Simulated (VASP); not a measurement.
VASP ran on this input.

File POSCAR:
```
Tb
1
    1.8360000000    -3.1800450000     0.0000000000
    1.8360000000     3.1800450000     0.0000000000
    0.0000000000     0.0000000000     5.8038000000
Tb
2
Direct
  0.3581512146   0.7072082625   0.2500000000
  0.6666670000   0.3333330000   0.7500000000
```

### KPOINTS
```
Automatic mesh
0
Gamma
9 9 5
0 0 0
```

### INCAR
```
SYSTEM = Tb
PREC = Accurate
ENCUT = 400
EDIFF = 1E-6
NELM = 100
ALGO = Normal
LREAL = .FALSE.
LASPH = .TRUE.
ISMEAR = 1
SIGMA = 0.1
GGA = PE
LMAXMIX = 6
LWAVE = .FALSE.
LCHARG = .FALSE.
ISIF = 2
IBRION = 2
NSW = 0
EDIFFG = -0.01
```

POTCAR, in this order: Tb_3 (PBE.64 set). Program: vasp_std.

Output of the run:

standard output:
```
 POSCAR found type information on POSCAR Tb
 POSCAR found :  1 types and       2 ions
 Reading from existing POTCAR
 Reading from existing POTCAR
 LDA part: xc-table for (Slater+PW92), standard interpolation
 POSCAR, INCAR and KPOINTS ok, starting setup
 WAVECAR not read
 entering main loop
       N       E                     dE             d eps       ncg     rms          rms(c)
DAV:   1     0.353663257718E+02    0.35366E+02   -0.79090E+03  3206   0.101E+03
DAV:   2    -0.736818116531E+01   -0.42735E+02   -0.41804E+02  3558   0.223E+02
DAV:   3    -0.904582682879E+01   -0.16776E+01   -0.15818E+01  4412   0.272E+01
DAV:   4    -0.908071340092E+01   -0.34887E-01   -0.34590E-01  3609   0.409E+00
DAV:   5    -0.908168180378E+01   -0.96840E-03   -0.96805E-03  4725   0.554E-01    0.224E+01
DAV:   6    -0.908034615451E+01    0.13356E-02   -0.23602E-02  3867   0.127E+00    0.134E+01
DAV:   7    -0.908767595080E+01   -0.73298E-02   -0.42975E-02  3982   0.173E+00    0.213E-01
DAV:   8    -0.908734486951E+01    0.33108E-03   -0.22994E-03  3733   0.383E-01    0.561E-02
DAV:   9    -0.908735596146E+01   -0.11092E-04   -0.20615E-04  4038   0.113E-01    0.328E-02
DAV:  10    -0.908734979782E+01    0.61636E-05   -0.31028E-05  3813   0.405E-02    0.399E-02
DAV:  11    -0.908735107270E+01   -0.12749E-05   -0.43908E-06  3663   0.156E-02    0.125E-03
DAV:  12    -0.908735131392E+01   -0.24123E-06   -0.26784E-07  2034   0.461E-03
   1 F= -.90873513E+01 E0= -.90875298E+01  d E =0.535346E-03
```

**OUTCAR**
```
------------------------ aborting loop because EDIFF is reached ----------------------------------------
  FORCE on cell =-STRESS in cart. coord.  units (eV):
  Direction    XX          YY          ZZ          XY          YZ          ZX
  --------------------------------------------------------------------------------------
  Total       -0.6464005     -0.7787771     -0.8508210      0.1563769      0.0000000      0.0000000
  in kB      -15.2814266    -18.4109152    -20.1140916      3.6968758      0.0000000      0.0000000
  external PRESSURE =     -17.9354778 kB  Pullay stress =       0.0000000 kB
  volume of cell :       67.77
      direct lattice vectors                 reciprocal lattice vectors
     1.836000000 -3.180045000  0.000000000     0.272331155 -0.157230479  0.000000000
     1.836000000  3.180045000  0.000000000     0.272331155  0.157230479  0.000000000
     0.000000000  0.000000000  5.803800000     0.000000000  0.000000000  0.172300906
 POSITION                                       TOTAL-FORCE (eV/Angst)
 -----------------------------------------------------------------------------------
      1.95600      1.11002      1.45095        -0.163348     -0.073847      0.000000
      1.83600     -1.06002      4.35285         0.163348      0.073847      0.000000
 -----------------------------------------------------------------------------------
    total drift:                               -0.000001      0.000005     -0.000000
  FREE ENERGIE OF THE ION-ELECTRON SYSTEM (eV)
  ---------------------------------------------------
  free  energy   TOTEN  =        -9.0873513139 eV

  energy  without entropy=       -9.0878866604  energy(sigma->0) =       -9.08752976
```
(Selected blocks of OUTCAR.)

The run ends quietly. Is anything wrong with it?

The cause: NSW = 0, so the ions never move. The run ends without an error. Against the sound run, the energy per atom (σ→0) goes up by 0.006 eV/atom; the pressure increases by 0.02 GPa; the largest force rises by 0.174 eV/Å. To mend it, set NSW = 40.

The mended run (PBE GGA, plane waves, VASP's PBE PAW potentials (set 64)) converges, and its OSZICAR ends with
```
   5 F= -.90991011E+01 E0= -.91001098E+01  d E =-.117498E-01
```

The compound is Tb in the hcp structure. The cell was not relaxed at this level, atoms are displaced from their ideal sites. The 4f electrons are frozen in the core of the lanthanide potential, so 4f levels, which can set the real gap, and their magnetism are missing.
